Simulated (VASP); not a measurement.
Level of theory: MS2 meta-GGA, VASP's PBE PAW potentials (set 64) (plane waves; VASP 6.6.1).

VASP input:

**INCAR**
```
SYSTEM = TiS2
PREC = Accurate; ENCUT = 520; LREAL = .FALSE.
LASPH = .TRUE.
EDIFF = 1E-7; NELM = 100; ALGO = Normal
LMAXMIX = 4; LMIXTAU = .TRUE.
ISMEAR = 0; SIGMA = 0.05
METAGGA = MS2
IBRION = 2; NSW = 30; ISIF = 4
EDIFFG = -0.01
LWAVE = .FALSE.; LCHARG = .FALSE.
```

File KPOINTS:
```
Automatic mesh
0
Gamma
8 8 4
0 0 0
```

POSCAR:
```
TiS2
1
    1.6771296835    -2.9048741917     0.0000000000
    1.6771296835     2.9048741917     0.0000000000
    0.0000000000     0.0000000000     5.9797466771
Ti S
1 2
Direct
  0.0000000000   0.0000000000   0.0000000000
  0.3333330000   0.6666670000   0.2299929482
  0.6666670000   0.3333330000   0.7700070518
```

POTCAR, in this order: Ti_sv S (PBE.64 set). Program: vasp_std.

The resulting files:

### OSZICAR
```
...
DAV:   4    -0.342485900256E+02    0.86366E-05   -0.34778E-03  1384   0.366E-01    0.323E-01
DAV:   5    -0.342487897358E+02   -0.19971E-03   -0.45818E-03  1328   0.406E-01    0.150E-01
DAV:   6    -0.342487153280E+02    0.74408E-04   -0.59768E-04  1184   0.226E-01    0.769E-02
DAV:   7    -0.342488800493E+02   -0.16472E-03   -0.72692E-04  1536   0.274E-01    0.338E-02
DAV:   8    -0.342487917493E+02    0.88300E-04   -0.34133E-04  1336   0.198E-01    0.296E-02
DAV:   9    -0.342487964733E+02   -0.47240E-05   -0.33731E-05  1336   0.599E-02    0.298E-02
DAV:  10    -0.342488027651E+02   -0.62918E-05   -0.19691E-05  1536   0.504E-02    0.431E-03
DAV:  11    -0.342488030684E+02   -0.30331E-06   -0.33548E-06  1280   0.215E-02    0.366E-03
DAV:  12    -0.342488028150E+02    0.25342E-06   -0.20097E-07  1296   0.400E-03    0.267E-03
DAV:  13    -0.342488030697E+02   -0.25467E-06   -0.27797E-07   936   0.445E-03    0.148E-03
DAV:  14    -0.342488037167E+02   -0.64704E-06   -0.19247E-07   880   0.492E-03    0.908E-04
DAV:  15    -0.342488035850E+02    0.13170E-06   -0.28419E-08   616   0.176E-03    0.409E-04
DAV:  16    -0.342488036441E+02   -0.59156E-07   -0.18459E-08   616   0.144E-03
   2 F= -.34248804E+02 E0= -.34248636E+02  d E =-.430022E-01
       N       E                     dE             d eps       ncg     rms          rms(c)
DAV:   1    -0.342405758631E+02    0.82277E-02   -0.88650E-01  1120   0.517E+00    0.755E-01
DAV:   2    -0.342533026646E+02   -0.12727E-01   -0.43840E-02  1136   0.171E+00    0.393E-01
DAV:   3    -0.342538170127E+02   -0.51435E-03   -0.20490E-03  1696   0.386E-01    0.192E-01
DAV:   4    -0.342538145184E+02    0.24943E-05   -0.89075E-04  1384   0.171E-01    0.157E-01
DAV:   5    -0.342538536956E+02   -0.39177E-04   -0.92821E-04  1352   0.184E-01    0.666E-02
DAV:   6    -0.342538494424E+02    0.42533E-05   -0.89785E-05  1176   0.889E-02    0.357E-02
DAV:   7    -0.342538763409E+02   -0.26898E-04   -0.11516E-04  1824   0.104E-01    0.172E-02
DAV:   8    -0.342538813995E+02   -0.50586E-05   -0.14287E-04  1392   0.117E-01    0.184E-02
DAV:   9    -0.342538701750E+02    0.11224E-04   -0.37742E-05  1480   0.615E-02    0.146E-02
DAV:  10    -0.342538726825E+02   -0.25075E-05   -0.21396E-06  1192   0.155E-02    0.762E-03
DAV:  11    -0.342538746050E+02   -0.19224E-05   -0.17702E-06  1536   0.123E-02    0.535E-03
DAV:  12    -0.342538747487E+02   -0.14375E-06   -0.18452E-07  1000   0.489E-03    0.321E-03
DAV:  13    -0.342538754566E+02   -0.70793E-06   -0.22910E-07  1032   0.479E-03    0.912E-04
DAV:  14    -0.342538755171E+02   -0.60425E-07   -0.50614E-08   592   0.246E-03
   3 F= -.34253876E+02 E0= -.34253581E+02  d E =-.480741E-01
       N       E                     dE             d eps       ncg     rms          rms(c)
DAV:   1    -0.342908700429E+02   -0.36995E-01   -0.18002E+00  1120   0.156E+01    0.128E+00
DAV:   2    -0.342752963013E+02    0.15574E-01   -0.26946E-01  1208   0.413E+00    0.885E-01
DAV:   3    -0.342674725266E+02    0.78238E-02   -0.85110E-02  1472   0.218E+00    0.429E-01
DAV:   4    -0.342660047866E+02    0.14677E-02   -0.34298E-02  1624   0.145E+00    0.229E-01
DAV:   5    -0.342658353976E+02    0.16939E-03   -0.23019E-02  1280   0.137E+00    0.122E-01
DAV:   6    -0.342643334273E+02    0.15020E-02   -0.75513E-03  1240   0.955E-01    0.447E-02
DAV:   7    -0.342645114913E+02   -0.17806E-03   -0.15548E-03  1488   0.470E-01    0.330E-02
DAV:   8    -0.342643594206E+02    0.15207E-03   -0.55187E-04  1624   0.245E-01    0.913E-03
DAV:   9    -0.342643894353E+02   -0.30015E-04   -0.20511E-04  1608   0.133E-01    0.191E-02
DAV:  10    -0.342643682353E+02    0.21200E-04   -0.13736E-05  1272   0.385E-02    0.134E-02
DAV:  11    -0.342643596228E+02    0.86125E-05   -0.30437E-05  1560   0.542E-02    0.299E-03
DAV:  12    -0.342643564195E+02    0.32033E-05   -0.59598E-06  1528   0.212E-02    0.220E-03
DAV:  13    -0.342643570091E+02   -0.58958E-06   -0.29216E-07  1152   0.513E-03    0.158E-03
DAV:  14    -0.342643570359E+02   -0.26799E-07   -0.56539E-08   600   0.283E-03
   4 F= -.34264357E+02 E0= -.34264291E+02  d E =-.104815E-01
       N       E                     dE             d eps       ncg     rms          rms(c)
DAV:   1    -0.343010749975E+02   -0.36718E-01   -0.22426E+00  1120   0.175E+01    0.142E+00
DAV:   2    -0.342807574033E+02    0.20318E-01   -0.30940E-01  1192   0.447E+00    0.929E-01
DAV:   3    -0.342724331665E+02    0.83242E-02   -0.93297E-02  1448   0.233E+00    0.469E-01
DAV:   4    -0.342707395493E+02    0.16936E-02   -0.40850E-02  1640   0.159E+00    0.243E-01
DAV:   5    -0.342703378918E+02    0.40166E-03   -0.27227E-02  1312   0.146E+00    0.137E-01
DAV:   6    -0.342687285882E+02    0.16093E-02   -0.86530E-03  1312   0.100E+00    0.513E-02
DAV:   7    -0.342688725489E+02   -0.14396E-03   -0.15943E-03  1504   0.481E-01    0.300E-02
DAV:   8    -0.342687394308E+02    0.13312E-03   -0.61211E-04  1584   0.266E-01    0.108E-02
DAV:   9    -0.342687690078E+02   -0.29577E-04   -0.15655E-04  1560   0.123E-01    0.176E-02
DAV:  10    -0.342687398742E+02    0.29134E-04   -0.27862E-05  1280   0.558E-02    0.102E-02
DAV:  11    -0.342687366344E+02    0.32398E-05   -0.22284E-05  1592   0.454E-02    0.252E-03
DAV:  12    -0.342687346740E+02    0.19604E-05   -0.43138E-06  1512   0.189E-02    0.336E-03
DAV:  13    -0.342687350956E+02   -0.42155E-06   -0.23240E-07  1096   0.449E-03    0.264E-03
DAV:  14    -0.342687349649E+02    0.13070E-06   -0.12534E-07   632   0.439E-03    0.174E-03
DAV:  15    -0.342687355784E+02   -0.61357E-06   -0.14586E-07   688   0.536E-03    0.104E-03
DAV:  16    -0.342687353411E+02    0.23732E-06   -0.28710E-08   600   0.227E-03    0.831E-04
DAV:  17    -0.342687352428E+02    0.98290E-07   -0.68856E-09   600   0.106E-03
   5 F= -.34268735E+02 E0= -.34268733E+02  d E =-.148597E-01
       N       E                     dE             d eps       ncg     rms          rms(c)
DAV:   1    -0.342687873593E+02   -0.52018E-04   -0.32795E-03  1136   0.666E-01    0.553E-02
DAV:   2    -0.342687622040E+02    0.25155E-04   -0.47345E-04  1216   0.174E-01    0.360E-02
DAV:   3    -0.342687442248E+02    0.17979E-04   -0.13384E-04  1432   0.918E-02    0.176E-02
DAV:   4    -0.342687437275E+02    0.49722E-06   -0.57050E-05  1616   0.602E-02    0.932E-03
DAV:   5    -0.342687423896E+02    0.13379E-05   -0.40894E-05  1344   0.564E-02    0.522E-03
DAV:   6    -0.342687407295E+02    0.16602E-05   -0.13186E-05  1328   0.384E-02    0.177E-03
DAV:   7    -0.342687404786E+02    0.25085E-06   -0.19934E-06  1504   0.169E-02    0.998E-04
DAV:   8    -0.342687408950E+02   -0.41640E-06   -0.62600E-07  1472   0.882E-03    0.406E-04
DAV:   9    -0.342687407322E+02    0.16283E-06   -0.11263E-07   776   0.380E-03    0.316E-04
DAV:  10    -0.342687408269E+02   -0.94729E-07   -0.42948E-08   608   0.300E-03
   6 F= -.34268741E+02 E0= -.34268739E+02  d E =-.148653E-01
       N       E                     dE             d eps       ncg     rms          rms(c)
DAV:   1    -0.342684639183E+02    0.27681E-03   -0.24956E-02  1120   0.951E-01    0.135E-01
DAV:   2    -0.342688453900E+02   -0.38147E-03   -0.13219E-03  1184   0.301E-01    0.691E-02
DAV:   3    -0.342688498777E+02   -0.44877E-05   -0.76920E-05  1688   0.763E-02    0.334E-02
DAV:   4    -0.342688511003E+02   -0.12226E-05   -0.31401E-05  1496   0.350E-02    0.271E-02
DAV:   5    -0.342688524748E+02   -0.13745E-05   -0.34434E-05  1536   0.367E-02    0.108E-02
DAV:   6    -0.342688523969E+02    0.77902E-07   -0.22156E-06  1184   0.142E-02    0.733E-03
DAV:   7    -0.342688537855E+02   -0.13886E-05   -0.87489E-07  1616   0.106E-02    0.490E-03
DAV:   8    -0.342688561894E+02   -0.24039E-05   -0.75708E-06  1424   0.259E-02    0.476E-03
DAV:   9    -0.342688546285E+02    0.15609E-05   -0.28019E-06  1432   0.170E-02    0.323E-03
DAV:  10    -0.342688547731E+02   -0.14461E-06   -0.25562E-07  1072   0.444E-03    0.174E-03
DAV:  11    -0.342688547347E+02    0.38380E-07   -0.37654E-08   624   0.143E-03
   7 F= -.34268855E+02 E0= -.34268852E+02  d E =-.113908E-03
```

### OUTCAR
```
------------------------ aborting loop because EDIFF is reached ----------------------------------------
  FORCE on cell =-STRESS in cart. coord.  units (eV):
  Direction    XX          YY          ZZ          XY          YZ          ZX
  --------------------------------------------------------------------------------------
  Total        0.3991787      0.3991789      0.4027511      0.0000000      0.0000000      0.0000000
  in kB       10.9766854     10.9766889     11.0749178      0.0000000      0.0000000      0.0000000
  external PRESSURE =      11.0094307 kB  Pullay stress =       0.0000000 kB
  volume of cell :       58.26
      direct lattice vectors                 reciprocal lattice vectors
     1.702732223 -2.949219202  0.000000000     0.293645703 -0.169536398  0.000000000
     1.702732223  2.949219202 -0.000000000     0.293645703  0.169536398 -0.000000000
    -0.000000000  0.000000000  5.801273653     0.000000000  0.000000000  0.172375940
 POSITION                                       TOTAL-FORCE (eV/Angst)
 -----------------------------------------------------------------------------------
      0.00000      0.00000      0.00000        -0.000000      0.000000      0.000000
      1.70273      0.98308      1.40787         0.000000     -0.000000     -0.000844
      1.70273     -0.98308      4.39340         0.000000      0.000000      0.000844
 -----------------------------------------------------------------------------------
    total drift:                               -0.000000      0.000000      0.000000
  FREE ENERGIE OF THE ION-ELECTRON SYSTEM (eV)
  ---------------------------------------------------
  free  energy   TOTEN  =       -34.2688547347 eV

  energy  without entropy=      -34.2688495136  energy(sigma->0) =      -34.26885212

 reached required accuracy - stopping structural energy minimisation
```
(Selected blocks of OUTCAR.)

File CONTCAR:
```
TiS2
   1.00000000000000
     1.7027322228237256   -2.9492192022946191    0.0000000000000000
     1.7027322228237256    2.9492192022946191   -0.0000000000000000
    -0.0000000000000000    0.0000000000000000    5.8012736530484323
  Ti              S
     1     2
Direct
     0.0000000000000000    0.0000000000000000    0.0000000000000000
     0.3333330000000032    0.6666669999999968    0.2426834158772168
     0.6666669999999968    0.3333330000000032    0.7573165841227831
```

The compound is TiS2 in the 1T layered structure. This cell is one point of a volume scan, at 0.94 of the reference volume. Symmetry was kept, so distortions that lower it aren't found.
